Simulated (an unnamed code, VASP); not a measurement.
# Cross-check of SnS (SnS monolayer) between VASP and the unnamed code, part 2 of 2

Wanted: the spread between two codes on one cell, functional and k mesh.

VASP 6.6.1 and the unnamed code.

So far: Set-up; the unnamed code: band structure, PBE with D3(BJ), spin-orbit coupling.

**3. VASP: band structure, PBE with D3(BJ), spin-orbit coupling**

Level of this step: PBE with D3(BJ), spin-orbit coupling; plane waves and PAW (Sn, S) (VASP).

The same cell, functional, mesh and smearing now go to VASP, with its own data sets and cutoff.

Lines of VASP's logs that name or quote its potential files are left out.

INCAR reads:

```
SYSTEM = SnS
PREC = Normal
ENCUT = 350
EDIFF = 1E-06
NELM = 120
ISMEAR = 0
SIGMA = 0.03
LREAL = .FALSE.
ALGO = Fast
GGA = PE
IVDW = 12
LNONCOLLINEAR = .TRUE.
MAGMOM = 0 0 0 0 0 0 0 0 0 0 0 0
NBANDS = 32
GGA_COMPAT = .FALSE.
LASPH = .TRUE.
LSORBIT = .TRUE.
LWAVE = .FALSE.
LCHARG = .FALSE.
KPAR = 4
IDIPOL = 3
LDIPOL = .TRUE.
DIPOL = 0.5 0.5 0.5
```

POSCAR reads:

```
SnS
1.0
    4.3456146273      0.0000000000      0.0000000000
    0.0000000000      4.0676482876      0.0000000000
    0.0000000000      0.0000000000     22.0000000000
Sn S
2 2
Direct
    0.1064251893      0.0000000000      0.5667176399
    0.6064251893      0.5000000000      0.4332823601
    0.5135748107      0.5000000000      0.5498537267
    0.0135748107      0.0000000000      0.4501462733
```

KPOINTS reads:

```
Automatic mesh
0
Gamma
7 8 1
0 0 0
```

KPOINTS_OPT reads:

```
Line mode
14
Line-mode
Reciprocal
  0.00000000   0.00000000   0.00000000 GAMMA
 -0.50000000   0.00000000   0.00000000 X

 -0.50000000   0.00000000   0.00000000 X
 -0.50000000  -0.50000000   0.00000000 S

 -0.50000000  -0.50000000   0.00000000 S
  0.00000000  -0.50000000   0.00000000 Y

  0.00000000  -0.50000000   0.00000000 Y
  0.00000000   0.00000000   0.00000000 GAMMA

  0.00000000   0.00000000   0.00000000 GAMMA
 -0.50000000  -0.50000000   0.00000000 S
```

PAW data sets: Sn and S (PBE family, release 64).

On the command line:

```console
$ mpirun -np 4 vasp_ncl
```

Numbers of over 12 decimals in the logs are rounded to 6 here.

The program printed:

```text
[banner, memory and clock lines left out]
running    4 mpi-ranks, on    1 nodes
 distrk:  each k-point on    1 cores,    4 groups
 distr:  one band on    1 cores,    1 groups

 POSCAR found type information on POSCAR SnS
 POSCAR found :  2 types and       4 ions
 LDA part: xc-table for (Slater+PW92), standard interpolation
 POSCAR, INCAR and KPOINTS ok, starting setup
 FFT: planning ... GRIDC
 FFT: planning ... GRID_SOFT
 FFT: planning ... GRID
 WAVECAR not read
 entering main loop
       N       E                     dE             d eps       ncg     rms          rms(c)
DAV:   1     0.127267241548E+03    0.12727E+03   -0.47162E+03  2248   0.626E+02
DAV:   2     0.602173628571E+01   -0.12125E+03   -0.11598E+03  3440   0.139E+02
DAV:   3    -0.173103182381E+02   -0.23332E+02   -0.22893E+02  2808   0.663E+01
DAV:   4    -0.184732061746E+02   -0.11629E+01   -0.11529E+01  2752   0.185E+01
DAV:   5    -0.185067677479E+02   -0.33562E-01   -0.33538E-01  2912   0.314E+00    0.774E+00
RMM:   6    -0.176371019911E+02    0.86967E+00   -0.14355E+00  2333   0.492E+00    0.507E+00
RMM:   7    -0.176209229038E+02    0.16179E-01   -0.49527E-01  2497   0.303E+00    0.217E+00
RMM:   8    -0.175981045184E+02    0.22818E-01   -0.67157E-02  2679   0.143E+00    0.563E-01
RMM:   9    -0.175968298738E+02    0.12746E-02   -0.76355E-03  2947   0.585E-01    0.273E-01
RMM:  10    -0.175957151067E+02    0.11148E-02   -0.37489E-03  2872   0.299E-01    0.117E-01
RMM:  11    -0.175940122842E+02    0.17028E-02   -0.26603E-03  2857   0.239E-01    0.558E-02
RMM:  12    -0.175940441115E+02   -0.31827E-04   -0.75431E-04  2859   0.128E-01    0.495E-02
RMM:  13    -0.175950552123E+02   -0.10111E-02   -0.87853E-04  2834   0.115E-01    0.294E-02
RMM:  14    -0.175952102918E+02   -0.15508E-03   -0.15421E-04  2830   0.593E-02    0.252E-02
RMM:  15    -0.175953716728E+02   -0.16138E-03   -0.74160E-05  2715   0.400E-02    0.898E-03
RMM:  16    -0.175955740773E+02   -0.20240E-03   -0.21302E-05  2908   0.230E-02    0.542E-03
RMM:  17    -0.175957147369E+02   -0.14066E-03   -0.89186E-06  2950   0.131E-02    0.321E-03
RMM:  18    -0.175958151678E+02   -0.10043E-03   -0.71059E-06  2671   0.898E-03    0.140E-03
RMM:  19    -0.175958300255E+02   -0.14858E-04   -0.15136E-06  2389   0.451E-03    0.179E-03
RMM:  20    -0.175958458137E+02   -0.15788E-04   -0.68234E-07  2400   0.336E-03    0.583E-04
RMM:  21    -0.175958475713E+02   -0.17577E-05   -0.27419E-07  2101   0.208E-03    0.621E-04
RMM:  22    -0.175958490614E+02   -0.14901E-05   -0.89713E-08  1694   0.130E-03    0.544E-04
RMM:  23    -0.175958498381E+02   -0.77663E-06   -0.77116E-08  1733   0.121E-03
   1 F= -.18490292E+02 E0= -.18490292E+02  d E =-.293459E-13  mag=     0.0000    -0.0000    -0.0000
 Start KPOINTS_OPT (optional k-point list driver)
k-point batch [1-35\70]
       N       E                     dE             ncg
DAV:   1    -0.377129820566E+03   -0.12470E+05     2240
DAV:   2    -0.441115230683E+04   -0.40340E+04     3416
DAV:   3    -0.514627772902E+04   -0.73513E+03     2856
DAV:   4    -0.518013679597E+04   -0.33859E+02     2856
DAV:   5    -0.518105213803E+04   -0.91534E+00     2928
DAV:   6    -0.518107977478E+04   -0.27637E-01     3016
DAV:   7    -0.518108092877E+04   -0.11540E-02     2936
DAV:   8    -0.518108099084E+04   -0.62066E-04     2936
DAV:   9    -0.518108099377E+04   -0.29296E-05     2168
DAV:  10    -0.518108099398E+04   -0.20940E-06     1712
k-point batch [36-70\70]
       N       E                     dE             ncg
DAV:   1    -0.333391483588E+03   -0.96613E+04     2240
DAV:   2    -0.432764420431E+04   -0.39943E+04     3432
DAV:   3    -0.509482599472E+04   -0.76718E+03     2808
DAV:   4    -0.513219117848E+04   -0.37365E+02     2904
DAV:   5    -0.513321627311E+04   -0.10251E+01     2936
DAV:   6    -0.513325190035E+04   -0.35627E-01     3088
DAV:   7    -0.513325323657E+04   -0.13362E-02     2992
DAV:   8    -0.513325331031E+04   -0.73734E-04     3000
DAV:   9    -0.513325331357E+04   -0.32594E-05     2216
DAV:  10    -0.513325331378E+04   -0.21360E-06     1784
```

OUTCAR, selected parts (step 3):

```text
ion  position               nearest neighbor table
   1  0.106  0.000  0.567-   4 2.60   3 2.72   3 2.72
   2  0.606  0.500  0.433-   3 2.60   4 2.72   4 2.72
   3  0.514  0.500  0.550-   2 2.60   1 2.72   1 2.72
   4  0.014  0.000  0.450-   1 2.60   2 2.72   2 2.72

  LATTYP: Found a simple orthorhombic cell.
 ALAT       =     4.0676482876
 B/A-ratio  =     1.0683358835
 C/A-ratio  =     5.4085305426

 Subroutine GETGRP returns: Found  4 space group operations
 (whereof  2 operations were pure point group operations)

The static configuration has the point symmetry C_1h.
 The point group associated with its full space group is C_2v.

 Found     35 irreducible k-points:

   k-points           NKPTS =     35   k-points in BZ     NKDIM =     35   number of bands    NBANDS=     32

   dimension x,y,z NGX =    20 NGY =   20 NGZ =  108
   dimension x,y,z NGXF=    40 NGYF=   40 NGZF=  216

   ENCUT  =  350.0 eV  25.72 Ry    5.07 a.u.   6.63  6.20 33.56*2*pi/ulx,y,z

   NELECT =      20.0000    total number of electrons

 k-points in reciprocal lattice and weights: Automatic mesh
   0.00000000  0.00000000  0.00000000       0.018
   0.14285714  0.00000000  0.00000000       0.018
  -0.14285714  0.00000000  0.00000000       0.018
   0.28571429  0.00000000  0.00000000       0.018
  -0.28571429  0.00000000  0.00000000       0.018
   0.42857143  0.00000000  0.00000000       0.018
  -0.42857143  0.00000000  0.00000000       0.018
   0.00000000  0.12500000  0.00000000       0.036
   0.14285714  0.12500000  0.00000000       0.036
[...]
0.42857143  0.50000000  0.00000000       0.018
  -0.42857143  0.50000000  0.00000000       0.018

 dipolmoment           0.000000      0.000000     -0.000000 electrons x Angstroem

 average (electrostatic) potential at core
       1 -51.2937       2 -51.2937       3 -93.3482       4 -93.3482

 E-fermi :  -2.3432

 k-point     1 :       0.0000    0.0000    0.0000
  band No.  band energies     occupation
    ...
     16      -4.0927      1.00000
     17      -3.9475      1.00000
     18      -3.9475      1.00000
     19      -2.4873      1.00000
     20      -2.4873      1.00000
     21      -0.7315      0.00000
     22      -0.7315      0.00000
     23       0.8729      0.00000
     24       0.8729      0.00000
     25       1.2638      0.00000
    ...

 k-point     2 :       0.1429    0.0000    0.0000
  band No.  band energies     occupation
    ...
     16      -4.0379      1.00000
     17      -3.5267      1.00000
     18      -3.5267      1.00000
     19      -2.6712      1.00000
     20      -2.6712      1.00000
     21      -0.5375      0.00000
     22      -0.5375      0.00000
     23       0.6934      0.00000
     24       0.6934      0.00000
     25       0.9714      0.00000
    ...

 k-point     3 :      -0.1429    0.0000    0.0000
  band No.  band energies     occupation
    ...
     16      -4.0379      1.00000
     17      -3.5267      1.00000
     18      -3.5267      1.00000
     19      -2.6712      1.00000
     20      -2.6712      1.00000
     21      -0.5375      0.00000
     22      -0.5375      0.00000
     23       0.6934      0.00000
     24       0.6934      0.00000
     25       0.9714      0.00000
    ...

 Edisp (eV)   -0.89444

  Total       0.05378    -0.04701    -0.06700     0.00000     0.00000     0.00000
  in kB       0.22158    -0.19368    -0.27603     0.00000     0.00000     0.00000
  external pressure =       -0.08 kB  Pullay stress =        0.00 kB

  energy-cutoff  :      350.00
  volume of cell :      388.88
      direct lattice vectors                 reciprocal lattice vectors
     4.345614627  0.000000000  0.000000000     0.230117046  0.000000000  0.000000000
     0.000000000  4.067648288  0.000000000     0.000000000  0.245842297  0.000000000
     0.000000000  0.000000000 22.000000000     0.000000000  0.000000000  0.045454545

 POSITION                                       TOTAL-FORCE (eV/Angst)
 -----------------------------------------------------------------------------------
      0.46248      0.00000     12.46779         0.002855      0.000000     -0.004186
      2.63529      2.03382      9.53221         0.002855      0.000000      0.004186
      2.23180      2.03382     12.09678        -0.002855      0.000000     -0.019388
      0.05899      0.00000      9.90322        -0.002855      0.000000      0.019388
 -----------------------------------------------------------------------------------
    total drift:                                0.000912      0.000000     -0.000000

  FREE ENERGIE OF THE ION-ELECTRON SYSTEM (eV)
  ---------------------------------------------------
  free  energy   TOTEN  =       -18.4902916777 eV

  energy  without entropy=      -18.4902916777  energy(sigma->0) =      -18.49029168

 vacuum level on the upper side and lower side of the slab         2.098         2.098

 Spin-Orbit-Coupling matrix elements
 Ion:    1  E_soc:     -0.0466076
 Ion:    2  E_soc:     -0.0466076
 Ion:    3  E_soc:     -0.0023700
 Ion:    4  E_soc:     -0.0023700

[... 3 further parts left out ...]
```

The data set Sn keeps the semicore shell frozen, which is cheaper and a little less accurate.

**4. Comparison**

Known differences besides the potentials themselves: spin-orbit coupling enters by fully relativistic files in the unnamed code and inside the spheres in VASP; the data sets hold 40 valence electrons in the unnamed code (fully relativistic PAW (standard-fr) files) and 20 in VASP; the cutoff is 420 eV in the unnamed code and 350 eV in VASP (PREC = Normal). Total energies have different zeros and are not compared.

The two programs side by side:

```
                     quantity  unnamed  VASP  difference
gap over the path points (eV)   1.578  1.582      -0.004
```

Levels at points of the path, from each program's valence-band top (eV; 8 filled, then empty):

```
k (reciprocal lattice)                                                                        unnamed                                                                           VASP
     0.000 0.000 0.000  -2.83 -2.83 -1.60 -1.60 -1.46 -1.46 -0.01 -0.01 1.76 1.76 3.37 3.37 3.76 3.76    -2.84 -2.84 -1.61 -1.61 -1.46 -1.46 0.00 0.00 1.75 1.75 3.36 3.36 3.75 3.75
    -0.077 0.000 0.000  -2.78 -2.78 -1.57 -1.57 -1.33 -1.33 -0.06 -0.06 1.82 1.82 3.41 3.41 3.59 3.59  -2.79 -2.79 -1.58 -1.58 -1.33 -1.33 -0.06 -0.06 1.81 1.81 3.40 3.40 3.58 3.58
    -0.154 0.000 0.000  -2.61 -2.61 -1.53 -1.53 -0.98 -0.98 -0.22 -0.22 1.98 1.98 3.11 3.11 3.47 3.47  -2.62 -2.62 -1.55 -1.55 -0.98 -0.98 -0.21 -0.21 1.98 1.98 3.10 3.10 3.46 3.46
    -0.269 0.000 0.000  -2.19 -2.19 -1.49 -1.49 -0.56 -0.56 -0.34 -0.34 2.16 2.16 2.48 2.48 3.31 3.31  -2.21 -2.21 -1.51 -1.51 -0.55 -0.55 -0.34 -0.34 2.15 2.15 2.47 2.47 3.31 3.31
    -0.346 0.000 0.000  -1.97 -1.97 -1.52 -1.52 -0.70 -0.70 -0.04 -0.04 1.79 1.79 2.73 2.73 3.00 3.00  -1.99 -1.99 -1.53 -1.53 -0.69 -0.69 -0.04 -0.04 1.78 1.78 2.72 2.72 3.00 3.00
    -0.385 0.000 0.000    -1.94 -1.94 -1.55 -1.55 -0.70 -0.70 0.00 0.00 1.71 1.71 2.67 2.67 3.01 3.01    -1.95 -1.95 -1.57 -1.57 -0.69 -0.69 0.00 0.00 1.70 1.70 2.67 2.67 3.00 3.00
    -0.423 0.000 0.000  -1.96 -1.96 -1.61 -1.61 -0.62 -0.62 -0.05 -0.05 1.74 1.74 2.47 2.47 3.10 3.10  -1.98 -1.98 -1.63 -1.63 -0.62 -0.62 -0.05 -0.05 1.73 1.73 2.46 2.46 3.10 3.10
    -0.500 0.000 0.000  -1.78 -1.78 -1.78 -1.78 -0.33 -0.33 -0.33 -0.33 2.04 2.04 2.04 2.04 3.28 3.28  -1.80 -1.80 -1.80 -1.80 -0.33 -0.33 -0.33 -0.33 2.03 2.03 2.03 2.03 3.28 3.28
   -0.500 -0.077 0.000  -1.98 -1.98 -1.92 -1.92 -0.30 -0.30 -0.27 -0.27 1.99 1.99 2.09 2.09 3.28 3.28  -1.99 -1.99 -1.93 -1.93 -0.29 -0.29 -0.27 -0.27 1.98 1.98 2.08 2.08 3.29 3.29
   -0.500 -0.192 0.000  -2.07 -2.07 -2.00 -2.00 -0.71 -0.71 -0.64 -0.64 2.42 2.42 2.59 2.59 3.72 3.72  -2.08 -2.08 -2.01 -2.01 -0.70 -0.70 -0.64 -0.64 2.42 2.42 2.58 2.58 3.72 3.72
```

At this near-relaxed geometry the largest component of a force difference is 13 meV/Å. Among the levels compared at these points, filled levels agree within 20 meV and empty ones within 14 meV.

**5. Results**

| Item | Value |
| --- | --- |
| difference in gap over the path points (band structure, PBE with D3(BJ), spin-orbit coupling) | -0.0040 eV |
| r.m.s. force difference (band structure, PBE with D3(BJ), spin-orbit coupling) | 9.2 meV/Å |

**Reading.** The r.m.s. force difference is 9.2 meV/Å (band structure, PBE with D3(BJ), spin-orbit coupling), within the 12 meV/Å picked in this series as the mark of a large difference. 2 further runs of this series are not shown here. Such differences can come from data sets, numerical settings and the points named under the comparisons, not from the functional's error against experiment.

[Lines on the potential files, build, host, timing and source positions are cut from VASP's logs without a mark.]

[Logs are printed without paths, hosts, clocks, repeated set-up lines and the standing remarks that a program may print on its own settings, such as how far it seeks lower states.]

[Hosts, paths, dates, database ids (printed as entryN), source tags and the programs' standing remarks are cut or masked in the printed files.]
